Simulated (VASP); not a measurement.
Here is the system:

```xyz
2
Lattice="3.1720 0.0000 0.0000 0.0000 3.1720 0.0000 0.0000 0.0000 3.1720" Properties=species:S:1:pos:R:3 pbc="T T T"
Ti     0.0000     0.0000     0.0000
B      1.5860     1.5860     1.5860
```

Level of theory: PBE GGA, VASP's PBE PAW potentials (set 64) (plane waves; VASP). Settings: 520 eV cut-off, 10×10×10 Γ-centred mesh, first-order Methfessel-Paxton smearing of 0.10 eV, potentials Ti_sv B.

Energy and stress use the plane-wave basis of the starting cell.

Question: The ions, cell shape and volume are relaxed. What does this cell relax into?

Answer: 
```xyz
2
Lattice="2.7885 0.0000 0.0000 0.0000 2.7885 0.0000 0.0000 0.0000 2.7885" Properties=species:S:1:pos:R:3 pbc="T T T"
Ti     0.0000     0.0000     0.0000
B      1.3943     1.3943     1.3943
```
Space group Pm-3m (221), at a tolerance of 0.03 Å.

Question: How do energy and volume change from the first to the last step?

Answer: The energy (σ→0) changes by -700.8 meV/atom and the volume by -32.1 %, in 3 ionic steps.

The structure was generated: TiB was put into the CsCl type type (Pm-3m), which need not be its known phase. This run relaxes it. Symmetry was kept, so distortions that lower it aren't found. The electron count is odd and the run is not spin-polarised, which forces a metal.
